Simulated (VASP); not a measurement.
# IrS (P6_3/mmc) in VASP: single point with PBEsol

Aim: the single point of IrS with PBEsol.

Program: VASP 6.6.1. These are calculated values, not measurements. Logs are shortened: lines on timing, memory, paths and dates and some standing lists are left out, and cuts for length are marked.

### Step 1. Starting point

The structure is hexagonal, space group P6_3/mmc (No. 194). Conventional cell: a = 3.509 Å, b = 3.509 Å, c = 5.316 Å, α = 90.00°, β = 90.00°, γ = 120.00°. Ir (site symmetry -3m) is surrounded by 6 S at 2.42 Å and 2 Ir at 2.66 Å. S (site symmetry -6m2) is surrounded by 6 Ir at 2.42 Å.

The cell was built by a generator and needn't be a form met in nature.

### Step 2. Single point, PBEsol

INCAR

```
SYSTEM = IrS
PREC = Accurate
ENCUT = 520
EDIFF = 1E-7
ISMEAR = 0
SIGMA = 0.1
LREAL = .FALSE.
LASPH = .TRUE.
NELM = 80
ALGO = Normal
ISIF = 2
LWAVE = .FALSE.
LCHARG = .TRUE.
GGA = PS
LELF = .TRUE.
LVHAR = .TRUE.
NBANDS = 23
```

KPOINTS

```
regular mesh
0
G
  6 6 4
  0 0 0
```

POSCAR

```
IrS
1.0
    3.5090300000      0.0000000000      0.0000000000
   -1.7545200000      3.0389100000      0.0000000000
    0.0000000000      0.0000000000      5.3164200000
Ir S
2 2
Direct
    0.0000000000      0.0000000000      0.0000000000
    0.0000000000      0.0000000000      0.5000000000
    0.3333333333      0.6666666667      0.2500000000
    0.6666666667      0.3333333333      0.7500000000
```

Potentials or basis: VASP PAW PBE potentials, release 64 (Ir, S).

Command:

```console
> cat potpaw_PBE.64/Ir/POTCAR potpaw_PBE.64/S/POTCAR > POTCAR
> mpirun -np 1 vasp_std > vasp.out
```

OUTCAR:

```text
SYSTEM = IrS
   PREC = Accurate
   ENCUT = 520
   EDIFF = 1E-7
   ISMEAR = 0
   LREAL = .FALSE.
   LASPH = .TRUE.
   NELM = 80
   ISIF = 2
   GGA = PS

 ion  position               nearest neighbor table
   1  0.000  0.000  0.000-   4 2.42   3 2.42   4 2.42   3 2.42   3 2.42   4 2.42   2 2.66   2 2.66

   2  0.000  0.000  0.500-   4 2.42   3 2.42   4 2.42   3 2.42   3 2.42   4 2.42   1 2.66   1 2.66

   3  0.333  0.667  0.250-   1 2.42   2 2.42   1 2.42   2 2.42   1 2.42   2 2.42
   4  0.667  0.333  0.750-   1 2.42   2 2.42   1 2.42   2 2.42   1 2.42   2 2.42

  LATTYP: Found a hexagonal cell.
 ALAT       =     3.5090300000
 C/A-ratio  =     1.5150682667

  Lattice vectors:

 A1 = (   3.5090300000,   0.0000000000,   0.0000000000)
 A2 = (  -1.7545200000,   3.0389100000,   0.0000000000)
 A3 = (   0.0000000000,   0.0000000000,   5.3164200000)

Analysis of symmetry for initial positions (statically):
=====================================================================
 Subroutine PRICEL returns:
 Original cell was already a primitive cell.

 Routine SETGRP: Setting up the symmetry group for a
 hexagonal supercell.

 Subroutine GETGRP returns: Found 24 space group operations
 (whereof 12 operations were pure point group operations)
 out of a pool of 24 trial point group operations.

The static configuration has the point symmetry D_3d.
 The point group associated with its full space group is D_6h.

Analysis of symmetry for dynamics (positions and initial velocities):
=====================================================================
 Subroutine PRICEL returns:
 Original cell was already a primitive cell.

 Routine SETGRP: Setting up the symmetry group for a
 hexagonal supercell.

 Subroutine GETGRP returns: Found 24 space group operations
 (whereof 12 operations were pure point group operations)
 out of a pool of 24 trial point group operations.

The dynamic configuration has the point symmetry D_3d.
 The point group associated with its full space group is D_6h.

 Subroutine INISYM returns: Found 24 space group operations
 (whereof 12 operations are pure point group operations),
 and found     1 'primitive' translations

----------------------------------------------------------------------------------------

                                     Primitive cell

  volume of cell :      56.6923

  direct lattice vectors                    reciprocal lattice vectors
     3.509030000  0.000000000  0.000000000     0.284979040  0.164533147  0.000000000
    -1.754520000  3.038910000  0.000000000     0.000000000  0.329065356  0.000000000
     0.000000000  0.000000000  5.316420000     0.000000000  0.000000000  0.188096501

  length of vectors
     3.509030000  3.509033260  5.316420000     0.329065661  0.329065356  0.188096501

  position of ions in fractional coordinates (direct lattice)
     0.000000000  0.000000000  0.000000000
     0.000000000  0.000000000  0.500000000
     0.333333333  0.666666667  0.250000000
     0.666666667  0.333333333  0.750000000

  ion indices of the primitive-cell ions
   primitive index   ion index
                 1           1
                 2           2
                 3           3
                 4           4

----------------------------------------------------------------------------------------

 KPOINTS: regular mesh

Automatic generation of k-mesh.
 Grid dimensions read from file:
 generate k-points for:    6    6    4

 Generating k-lattice:

  Cartesian coordinates                     Fractional coordinates (reciprocal lattice)
     0.047496507  0.027422191  0.000000000     0.166666667  0.000000000  0.000000000
     0.000000000  0.054844226  0.000000000     0.000000000  0.166666667  0.000000000
     0.000000000  0.000000000  0.047024125     0.000000000  0.000000000  0.250000000

  Length of vectors
     0.054844277  0.054844226  0.047024125

  Shift w.r.t. Gamma in fractional coordinates (k-lattice)
     0.000000000  0.000000000  0.000000000

 Subroutine IBZKPT returns following result:
 ===========================================

 Found     21 irreducible k-points:

 Following reciprocal coordinates:
            Coordinates               Weight
  0.000000  0.000000  0.000000      1.000000
  0.166667  0.000000  0.000000      6.000000
  0.333333  0.000000  0.000000      6.000000
  0.500000  0.000000  0.000000      3.000000
  0.166667  0.166667  0.000000      6.000000
  0.333333  0.166667  0.000000     12.000000
[... 13 lines left out ...]
  0.333333  0.166667  0.500000     12.000000
  0.333333  0.333333  0.500000      2.000000
   k-points           NKPTS =     21   k-points in BZ     NKDIM =     21   number of bands    NBANDS=     23
   number of dos      NEDOS =    301   number of ions     NIONS =      4
   total plane-waves  NPLWV =  31360
   dimension x,y,z NGX =    28 NGY =   28 NGZ =   40
   dimension x,y,z NGXF=    56 NGYF=   56 NGZF=   80
   ions per type =               2   2
   NGX,Y,Z   is equivalent  to a cutoff of  13.27, 13.27, 12.51 a.u.
   NGXF,Y,Z  is equivalent  to a cutoff of  26.53, 26.53, 25.02 a.u.
 SYSTEM =  IrS
   PREC   = accura    normal or accurate (medium, high low for compatibility)
   ISTART =      0    job   : 0-new  1-cont  2-samecut
   ICHARG =      2    charge: 1-file 2-atom 10-const
   ISPIN  =      1    spin polarized calculation?
   LNONCOLLINEAR =      F non collinear calculations
   LSORBIT =      F    spin-orbit coupling
   LASPH  =      T    aspherical Exc in radial PAW
   ENCUT  =  520.0 eV  38.22 Ry    6.18 a.u.   6.52  6.52  9.89*2*pi/ulx,y,z
   NELM   =     80;   NELMIN=  2; NELMDL= -5     # of ELM steps
   EDIFF  = 0.1E-06   stopping-criterion for ELM
   LREAL  =      F    real-space projection
   EDIFFG = 0.1E-05   stopping-criterion for IOM
   NSW    =      0    number of steps for IOM
   IBRION =     -1    ionic relax: 0-MD 1-quasi-New 2-CG
   NFREE  =      0    steps in history (QN), initial steepest desc. (CG)
   ISIF   =      2    stress and relaxation
   ISYM   =      2    0-nonsym 1-usesym 2-fastsym
   POTIM  = 0.5000    time-step for ionic-motion
   TEBEG  =    0.0;   TEEND  =   0.0 temperature during run
   PSTRESS=    0.0 pullay stress
   NELECT =      30.0000    total number of electrons
   NUPDOWN=      -1.0000    fix difference up-down
   EMIN   =  10.00;   EMAX   =-10.00  energy-range for DOS
   EFERMI =   0.00;   METHOD = LEGACY
   ISMEAR =     0;   SIGMA  =   0.10  broadening in eV -4-tet -1-fermi 0-gaus
   EFERMI_NEDOS =   21; number of points for ismear=-14 and -15
   IALGO  =     38    algorithm
   IMIX   =      4    mixing-type and parameters
     AMIX     =   0.40;   BMIX     =  1.00
     AMIX_MAG =   1.60;   BMIX_MAG =  1.00
  volume/ion in A,a.u.               =      14.17        95.64
  Fermi-wavevector in a.u.,A,eV,Ry     =   1.324160  2.502300 23.856457  1.753400
  Thomas-Fermi vector in A             =   2.453715
   LORBIT       =      0    0 simple, 1 ext, 2 COOP (PROOUT), +10 PAW based schemes
   GGA     = PS    functional components
   LHFCALC =     F    Hartree Fock is set to
   AEXX    =    0.0000 exact exchange contribution
   IVDW    =     0    specifies the selected vdW correction
   LEPSILON=     F    determine dielectric tensor
   LRPA    =     F    only Hartree local field effects (RPA)
 non-spin polarized calculation
 Gauss-broadening in eV      SIGMA  =   0.10
  energy-cutoff  :      520.00
  volume of cell :       56.69
 maximum number of plane-waves:      1556
 NGX is ok and might be reduce to    28
   NGX = 13   NGY = 13   NGZ = 19

 number of electron      30.0000006 magnetization

 Free energy of the ion-electron system (eV)
  ---------------------------------------------------
  ext. energy  EPLUGINS =         0.00000000
  ---------------------------------------------------
  free energy    TOTEN  =       -27.69166955 eV

  energy without entropy =      -27.68442002  energy(sigma->0) =      -27.68804478

 E-fermi :  10.3858     XC(G=0): -12.7392

 val. band max:       10.1963246223   @ k =   0.1667   0.0000   0.2500
 cond. band min:      10.4556644704   @ k =   0.3333   0.0000   0.0000
 fundamental gap:      0.2593398481
 Fermi energy:        10.3858210983

 k-point     1 :       0.0000    0.0000    0.0000
  band No.  band energies     occupation
      1      -7.0426      2.00000
      2      -4.3106      2.00000
      3       0.6261      2.00000
      4       2.4244      2.00000
      5       2.4244      2.00000
      6       3.8977      2.00000
[... 15 lines left out ...]
     22      16.0214      0.00000
     23      21.4927      0.00000

 k-point     2 :       0.1667    0.0000    0.0000
  band No.  band energies     occupation
      1      -6.6662      2.00000
      2      -4.4760      2.00000
      3       1.1352      2.00000
      4       2.5034      2.00000
      5       2.7161      2.00000
      6       3.4388      2.00000
[... 15 lines left out ...]
     22      17.8467      0.00000
     23      17.9988      0.00000

 k-point     3 :       0.3333    0.0000    0.0000
  band No.  band energies     occupation
      1      -5.7489      2.00000
      2      -4.7368      2.00000
      3       1.4107      2.00000
      4       2.3433      2.00000
      5       2.5005      2.00000
      6       3.3272      2.00000
[... 15 lines left out ...]
     22      17.1956      0.00000
     23      17.8721      0.00000

 k-point     4 :       0.5000    0.0000    0.0000
  band No.  band energies     occupation
      1      -5.2658      2.00000
      2      -4.6782      2.00000
      3       0.2359      2.00000
      4       2.4198      2.00000
      5       2.8056      2.00000
      6       3.8080      2.00000
[... 15 lines left out ...]
     22      16.6990      0.00000
     23      18.4046      0.00000

 k-point     5 :       0.1667    0.1667    0.0000
  band No.  band energies     occupation
      1      -6.0005      2.00000
      2      -4.6924      2.00000
      3       1.9984      2.00000
      4       2.0513      2.00000
      5       2.7935      2.00000
      6       3.0346      2.00000
[... 15 lines left out ...]
     22      17.5140      0.00000
     23      18.1526      0.00000

 k-point     6 :       0.3333    0.1667    0.0000
  band No.  band energies     occupation
      1      -5.1840      2.00000
      2      -4.8007      2.00000
      3       0.6806      2.00000
      4       2.1830      2.00000
      5       2.9617      2.00000
      6       3.0846      2.00000
[... 15 lines left out ...]
     22      17.9240      0.00000
     23      18.4863      0.00000

 k-point     7 :       0.3333    0.3333    0.0000
  band No.  band energies     occupation
      1      -4.8424      2.00000
      2      -4.8424      2.00000
      3       0.6392      2.00000
      4       1.9805      2.00000
      5       1.9805      2.00000
      6       3.6852      2.00000
[... 275 lines left out ...]
     22      19.0063      0.00000
     23      19.5544      0.00000

 k-point    18 :       0.5000    0.0000    0.5000
  band No.  band energies     occupation
      1      -4.9468      2.00000
      2      -4.9468      2.00000
      3       1.2928      2.00000
      4       1.2928      2.00000
      5       3.5163      2.00000
      6       3.5163      2.00000
[... 15 lines left out ...]
     22      19.0615      0.00000
     23      20.4271      0.00000

 k-point    19 :       0.1667    0.1667    0.5000
  band No.  band energies     occupation
      1      -5.3563      2.00000
      2      -5.3563      2.00000
      3       1.8152      2.00000
      4       1.8152      2.00000
      5       3.3351      2.00000
      6       3.3351      2.00000
[... 15 lines left out ...]
     22      16.8230      0.00000
     23      18.6613      0.00000

 k-point    20 :       0.3333    0.1667    0.5000
  band No.  band energies     occupation
      1      -4.9551      2.00000
      2      -4.9551      2.00000
      3       1.5849      2.00000
      4       1.5849      2.00000
      5       3.0834      2.00000
      6       3.0834      2.00000
[... 15 lines left out ...]
     22      17.4723      0.00000
     23      19.3863      0.00000

 k-point    21 :       0.3333    0.3333    0.5000
  band No.  band energies     occupation
      1      -4.8228      2.00000
      2      -4.8228      2.00000
      3       2.0751      2.00000
      4       2.0751      2.00000
      5       2.5307      2.00000
      6       2.5307      2.00000
[... 15 lines left out ...]
     22      15.9200      0.00000
     23      19.2529      0.00000

------------------------ aborting loop because EDIFF is reached ----------------------------------------

  FORCE on cell =-STRESS in cart. coord.  units (eV):
  Direction    XX          YY          ZZ          XY          YZ          ZX
  --------------------------------------------------------------------------------------
  -------------------------------------------------------------------------------------
  Total        3.1511966      3.1511984      6.6471453     -0.0000052      0.0000000     -0.0000000
  in kB       89.0557311     89.0557825    187.8544769     -0.0001465      0.0000000     -0.0000000
  external PRESSURE =     121.9886635 kB  Pullay stress =       0.0000000 kB

 VOLUME and BASIS-vectors are now :
 -----------------------------------------------------------------------------
  energy-cutoff  :      520.00
  volume of cell :       56.69
      direct lattice vectors                 reciprocal lattice vectors
     3.509030000  0.000000000  0.000000000     0.284979040  0.164533147  0.000000000
    -1.754520000  3.038910000  0.000000000     0.000000000  0.329065356  0.000000000
     0.000000000  0.000000000  5.316420000     0.000000000  0.000000000  0.188096501

 POSITION                                       TOTAL-FORCE (eV/Angst)
 -----------------------------------------------------------------------------------
      0.00000      0.00000      0.00000         0.000000      0.000000     -0.000000
      0.00000      0.00000      2.65821         0.000000      0.000000     -0.000000
     -0.00000      2.02594      1.32910         0.000000     -0.000000     -0.000000
      1.75451      1.01297      3.98731        -0.000000      0.000000      0.000000
 -----------------------------------------------------------------------------------
    total drift:                               -0.000000     -0.000000     -0.000000

  FREE ENERGIE OF THE ION-ELECTRON SYSTEM (eV)
  ---------------------------------------------------
  free  energy   TOTEN  =       -27.6916695451 eV

  energy  without entropy=      -27.6844200223  energy(sigma->0) =      -27.68804478
```

Wall time 25 s (1 thread of Intel Xeon Platinum 8488C (Sapphire Rapids), shared host); peak memory 0.18 GiB.

What came out:

```
Free energy            : -27.6917 eV
Pressure               : 12.2 GPa
Band gap on the k mesh : none (metal or under the smearing width)
```

Caveat: the PAW data sets were made with another functional, which shifts forces and pressure a little.
